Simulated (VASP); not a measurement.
# LiCu2P2 (P-4m2) in VASP: notebook, part 2 of 2

VASP 6.6.1. Earlier steps stand in the parts before.

## Step 3: Single point, PBE

This run uses another cell than the first one, of 17.56 Å³/atom.

Contents of INCAR:

```
PREC = Accurate
ENCUT = 520
EDIFF = 1E-7
ISMEAR = 0
SIGMA = 0.1
LREAL = F
LASPH = T
NELM = 100
ALGO = Normal
ISIF = 2
LWAVE = F
LCHARG = T
GGA = PE
LELF = T
LVHAR = T
NBANDS = 26
```

Contents of KPOINTS:

```
Automatic mesh
0
Gamma
  10 10 8
```

Contents of POSCAR:

```
LiCu2P2
1.0
    3.8893536180      0.0000000000      0.0000000000
    0.0000000000      3.8893536180      0.0000000000
    0.0000000000      0.0000000000      5.8025523147
Li Cu P
1 2 2
Direct
    0.5000000000      0.5000000000      0.5000000000
    0.0000000000      0.0000000000      0.0000000000
    0.5000000000      0.5000000000      0.0000000000
    0.0000000000      0.5000000000      0.2161495802
    0.5000000000      0.0000000000      0.7838504198
```

Potentials or basis: VASP PAW PBE potentials, release 64 (Li_sv, Cu, P).

Command:

```console
$ cat potpaw_PBE.64/Li_sv/POTCAR potpaw_PBE.64/Cu/POTCAR potpaw_PBE.64/P/POTCAR > POTCAR
$ mpirun -np 1 vasp_std > vasp.out
```

OUTCAR:

```text
PREC = Accurate
   ENCUT = 520
   EDIFF = 1E-7
   ISMEAR = 0
   LREAL = F
   LASPH = T
   NELM = 100
   ISIF = 2
   GGA = PE

 ion  position               nearest neighbor table
   1  0.500  0.500  0.500-   4 2.55   5 2.55   5 2.55   4 2.55
   2  0.000  0.000  0.000-   4 2.31   5 2.31   4 2.31   5 2.31   3 2.75   3 2.75   3 2.75   3 2.75

   3  0.500  0.500  0.000-   4 2.31   5 2.31   5 2.31   4 2.31   2 2.75   2 2.75   2 2.75   2 2.75

   4  0.000  0.500  0.216-   2 2.31   3 2.31   2 2.31   3 2.31   1 2.55   1 2.55
   5  0.500  0.000  0.784-   2 2.31   3 2.31   3 2.31   2 2.31   1 2.55   1 2.55

  LATTYP: Found a simple tetragonal cell.
 ALAT       =     3.8893536180
 C/A-ratio  =     1.4919065954

  Lattice vectors:

 A1 = (   3.8893536180,   0.0000000000,   0.0000000000)
 A2 = (   0.0000000000,   3.8893536180,   0.0000000000)
 A3 = (   0.0000000000,   0.0000000000,   5.8025523147)

Analysis of symmetry for initial positions (statically):
=====================================================================
 Subroutine PRICEL returns:
 Original cell was already a primitive cell.

 Routine SETGRP: Setting up the symmetry group for a
 simple tetragonal supercell.

 Subroutine GETGRP returns: Found  8 space group operations
 (whereof  8 operations were pure point group operations)
 out of a pool of 16 trial point group operations.

The static configuration has the point symmetry D_2d.

Analysis of symmetry for dynamics (positions and initial velocities):
=====================================================================
 Subroutine PRICEL returns:
 Original cell was already a primitive cell.

 Routine SETGRP: Setting up the symmetry group for a
 simple tetragonal supercell.

 Subroutine GETGRP returns: Found  8 space group operations
 (whereof  8 operations were pure point group operations)
 out of a pool of 16 trial point group operations.

[... 125 lines left out ...]
     AMIX     =   0.40;   BMIX     =  1.00
     AMIX_MAG =   1.60;   BMIX_MAG =  1.00
  volume/ion in A,a.u.               =      17.56       118.47
  Fermi-wavevector in a.u.,A,eV,Ry     =   1.204961  2.277045 19.754710  1.451930
  Thomas-Fermi vector in A             =   2.340671
   LORBIT       =      0    0 simple, 1 ext, 2 COOP (PROOUT), +10 PAW based schemes
   GGA     = PE    functional components
   LHFCALC =     F    Hartree Fock is set to
   AEXX    =    0.0000 exact exchange contribution
   IVDW    =     0    specifies the selected vdW correction
   LEPSILON=     F    determine dielectric tensor
   LRPA    =     F    only Hartree local field effects (RPA)
 non-spin polarized calculation
 Gauss-broadening in eV      SIGMA  =   0.10
  energy-cutoff  :      520.00
  volume of cell :       87.78
 maximum number of plane-waves:      2396
 NGX is ok and might be reduce to    30
   NGX = 15   NGY = 15   NGZ = 21

 number of electron      34.9999983 magnetization

 Free energy of the ion-electron system (eV)
  ---------------------------------------------------
  ext. energy  EPLUGINS =         0.00000000
  ---------------------------------------------------
  free energy    TOTEN  =       -20.49757820 eV

  energy without entropy =      -20.47962025  energy(sigma->0) =      -20.48859922

 E-fermi :   4.0430     XC(G=0):  -9.5092

 val. band max:        4.0395424709   @ k =   0.4000   0.0000   0.2500
 cond. band min:       4.0481360255   @ k =   0.3000   0.2000   0.2500
 fundamental gap:      0.0085935546
 Fermi energy:         4.0430257743

 k-point     1 :       0.0000    0.0000    0.0000
  band No.  band energies     occupation
      1     -41.6922      2.00000
      2      -7.7575      2.00000
      3      -5.9138      2.00000
      4      -0.9517      2.00000
      5      -0.4479      2.00000
      6      -0.3431      2.00000
[... 685 lines left out ...]
     25      10.3865      0.00000
     26      12.6569      0.00000

 [... further k-points ...]

------------------------ aborting loop because EDIFF is reached ----------------------------------------

  FORCE on cell =-STRESS in cart. coord.  units (eV):
  Direction    XX          YY          ZZ          XY          YZ          ZX
  --------------------------------------------------------------------------------------
  -------------------------------------------------------------------------------------
  Total        0.0895522      0.0895522      0.0278160      0.0000000      0.0000000      0.0000000
  in kB        1.6346059      1.6346059      0.5077274      0.0000000      0.0000000      0.0000000
  external PRESSURE =       1.2589798 kB  Pullay stress =       0.0000000 kB

 VOLUME and BASIS-vectors are now :
 -----------------------------------------------------------------------------
  energy-cutoff  :      520.00
  volume of cell :       87.78
      direct lattice vectors                 reciprocal lattice vectors
     3.889353618  0.000000000  0.000000000     0.257112132  0.000000000  0.000000000
     0.000000000  3.889353618  0.000000000     0.000000000  0.257112132  0.000000000
     0.000000000  0.000000000  5.802552315     0.000000000  0.000000000  0.172337955

 POSITION                                       TOTAL-FORCE (eV/Angst)
 -----------------------------------------------------------------------------------
      1.94468      1.94468      2.90128         0.000000     -0.000000     -0.000000
      0.00000      0.00000      0.00000        -0.000000     -0.000000     -0.000000
      1.94468      1.94468      0.00000         0.000000      0.000000     -0.000000
      0.00000      1.94468      1.25422         0.000000     -0.000000      0.025317
      1.94468      0.00000      4.54833         0.000000     -0.000000     -0.025317
 -----------------------------------------------------------------------------------
    total drift:                                0.000000      0.000000      0.000000

  FREE ENERGIE OF THE ION-ELECTRON SYSTEM (eV)
  ---------------------------------------------------
  free  energy   TOTEN  =       -20.4975781965 eV

  energy  without entropy=      -20.4796202520  energy(sigma->0) =      -20.48859922
```

It took 2.4 min on 1 thread of Intel Xeon 6975P-C (Granite Rapids), shared host; peak memory 0.35 GiB.

Results:

```yaml
Free_energy: -20.4976 eV
Largest_force: 0.025 eV/Å
Band_gap_on_the_k_mesh: zero (an odd number of electrons rules out a gap without spin polarisation)
```

Forces on the atoms (eV/Å):
```
Li   0.000  0.000  0.000
Cu   0.000  0.000  0.000
Cu   0.000  0.000  0.000
P    0.000  0.000  0.025
P    0.000  0.000 -0.025
```

Caveat: the cutoff is under 1.25 times the usual one of these potentials, so pressure, stress and relaxed cells hold a basis-set (Pulay) error.
